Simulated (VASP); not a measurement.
Here is a VASP 6.6.1 calculation.

Contents of INCAR:

```
SYSTEM = Sb2TeO2
PREC = Normal
ENCUT = 520
EDIFF = 1E-4
ISMEAR = 0
SIGMA = 0.15
LREAL = .False.
LASPH = .True.
NELM = 60
ALGO = Fast
ISIF = 3
LWAVE = .False.
LCHARG = .False.
GGA = PE
IBRION = 2
NSW = 24
EDIFFG = -0.08
```

Contents of KPOINTS:

```
regular mesh
0
Gamma
  5 5 5
  0 0 0
```

File POSCAR:

```
Sb2TeO2
1.0
   -1.9714122800      1.9714122800      6.1878330900
    1.9714122800     -1.9714122800      6.1878330900
    1.9714122800      1.9714122800     -6.1878330900
Sb Te O
2 1 2
Direct
    0.3529999900      0.3529999900      0.0000000000
    0.6470000100      0.6470000100      0.0000000000
    0.0000000000      0.0000000000      0.0000000000
    0.5000000000      0.0000000000      0.5000000000
    0.0000000000      0.5000000000      0.5000000000
```

Potentials or basis: VASP PAW PBE potentials, release 64 (Sb, Te, O).

Launch:

```sh
$ cat potpaw_PBE.64/Sb/POTCAR potpaw_PBE.64/Te/POTCAR potpaw_PBE.64/O/POTCAR > POTCAR
$ mpirun -np 1 vasp_std > vasp.out
```

(1) Predict the relaxed cell.

(2) Estimate the band gap on the k mesh.

(3) Predict the space group after relaxing (to 0.05 Å).

(4) Predict the relaxed volume.

Answers

(1) a = 6.092 Å, b = 6.092 Å, c = 6.092 Å, α = 139.50°, β = 139.50°, γ = 58.61°.

(2) none (metal or under the smearing width).

(3) I4/mmm (No. 139).

(4) 18.89 Å³/atom.

Caveat: the k mesh is coarse (spacing up to 0.45 Å⁻¹), so the values aren't converged.

The PBE cell relaxation behind this (5 atoms in its input) needed 6 min of wall time on one MPI rank of Intel Xeon 6975P-C (Granite Rapids). The host was shared, so the time is rough.
